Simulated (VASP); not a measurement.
All values below come from PBEsol GGA, VASP's PBE PAW potentials (set 64) (plane waves; VASP).

Gaps are without spin-orbit coupling.

Q: Order these relaxed crystals by band gap, smallest first: InSe, P6_3/mmc (194); SrHfO3, Pm-3m (221); TlBiS2, R-3m (166); MgZn2O3, P-3m1 (164).

A: TlBiS2, R-3m (166) (0.16 eV), InSe, P6_3/mmc (194) (0.42 eV), MgZn2O3, P-3m1 (164) (1.84 eV), SrHfO3, Pm-3m (221) (3.69 eV)
